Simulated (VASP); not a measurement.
Method: PBE GGA with spin-orbit coupling, VASP's PBE PAW potentials (set 64) (plane waves; VASP 6.6.1).

VASP input:

File KPOINTS:
```
Automatic mesh
0
Gamma
12 12 12
0 0 0
```

POSCAR:
```
Ba
1
   -2.5150200000     2.5150200000     2.5150200000
    2.5150200000    -2.5150200000     2.5150200000
    2.5150200000     2.5150200000    -2.5150200000
Ba
1
Direct
  0.0000000000   0.0000000000   0.0000000000
```

**INCAR**
```
ALGO=Normal
EDIFF=1E-6
ENCUT=300
GGA=PE
GGA_COMPAT=.FALSE.
ISIF=2
ISMEAR=0
LASPH=.TRUE.
LCHARG=.FALSE.
LMAXMIX=4
LNONCOLLINEAR=.TRUE.
LORBIT=11
LREAL=.FALSE.
LSORBIT=.TRUE.
LWAVE=.FALSE.
MAGMOM=3*0.0
NELM=100
PREC=Accurate
SIGMA=0.1
SYSTEM=Ba
```

POTCAR, in this order: Ba_sv (PBE.64 set). Program: vasp_ncl.

Output

File OSZICAR:
```
       N       E                     dE             d eps       ncg     rms          rms(c)
DAV:   1     0.524887390577E+02    0.52489E+02   -0.30322E+03  2592   0.589E+02
DAV:   2     0.131678191266E+01   -0.51172E+02   -0.50059E+02  3530   0.153E+02
DAV:   3    -0.200670123034E+01   -0.33235E+01   -0.33065E+01  3690   0.384E+01
DAV:   4    -0.210696385863E+01   -0.10026E+00   -0.10009E+00  3842   0.544E+00
DAV:   5    -0.210893260722E+01   -0.19687E-02   -0.19686E-02  3658   0.574E-01    0.162E+00
DAV:   6    -0.210893826436E+01   -0.56571E-05   -0.24646E-03  3430   0.555E-01    0.966E-01
DAV:   7    -0.210952280203E+01   -0.58454E-03   -0.51147E-03  2972   0.806E-01    0.179E-01
DAV:   8    -0.210960388643E+01   -0.81084E-04   -0.19883E-04  4268   0.806E-02    0.350E-02
DAV:   9    -0.210969709704E+01   -0.93211E-04   -0.51472E-05  3050   0.504E-02    0.115E-02
DAV:  10    -0.210970526576E+01   -0.81687E-05   -0.95734E-06  3452   0.211E-02    0.263E-03
DAV:  11    -0.210970473834E+01    0.52742E-06   -0.10266E-06  2472   0.928E-03
   1 F= -.21097047E+01 E0= -.21065602E+01  d E =-.628902E-02  mag=    -0.0000     0.0000     0.0000
```

File OUTCAR:
```
------------------------ aborting loop because EDIFF is reached ----------------------------------------
  FORCE on cell =-STRESS in cart. coord.  units (eV):
  Direction    XX          YY          ZZ          XY          YZ          ZX
  --------------------------------------------------------------------------------------
  Total       -0.0144256     -0.0144256     -0.0144256      0.0000000     -0.0000000      0.0000000
  in kB       -0.3632132     -0.3632132     -0.3632132      0.0000000     -0.0000000      0.0000000
  external PRESSURE =      -0.3632132 kB  Pullay stress =       0.0000000 kB
  volume of cell :       63.63
      direct lattice vectors                 reciprocal lattice vectors
    -2.515020000  2.515020000  2.515020000     0.000000000  0.198805576  0.198805576
     2.515020000 -2.515020000  2.515020000     0.198805576  0.000000000  0.198805576
     2.515020000  2.515020000 -2.515020000     0.198805576  0.198805576  0.000000000
 POSITION                                       TOTAL-FORCE (eV/Angst)
 -----------------------------------------------------------------------------------
      0.00000      0.00000      0.00000         0.000000      0.000000      0.000000
 -----------------------------------------------------------------------------------
    total drift:                                0.000000      0.000000      0.000000
  FREE ENERGIE OF THE ION-ELECTRON SYSTEM (eV)
  ---------------------------------------------------
  free  energy   TOTEN  =        -2.1097047383 eV

  energy  without entropy=       -2.1034157191  energy(sigma->0) =       -2.10656023

 total charge

# of ion       s       p       d       tot
------------------------------------------
    1        2.068   5.549   0.271   7.888

 magnetization (x)

# of ion       s       p       d       tot
------------------------------------------
    1        0.000   0.000   0.000   0.000

 magnetization (y)

# of ion       s       p       d       tot
------------------------------------------
    1        0.000   0.000  -0.000   0.000

 magnetization (z)

# of ion       s       p       d       tot
------------------------------------------
    1        0.000  -0.000   0.000   0.000

 Ion:    1  E_soc:     -0.3979949
```
(Selected blocks of OUTCAR.)

The structure is a typed Ba crystal (Im-3m). The cell was not relaxed at this level. The run is one of a series of settings (GGA_COMPAT = .FALSE., LNONCOLLINEAR = .TRUE., LSORBIT = .TRUE., MAGMOM = 0.0 0.0 0.0, program vasp_ncl against the base run), some of them coarse on purpose.
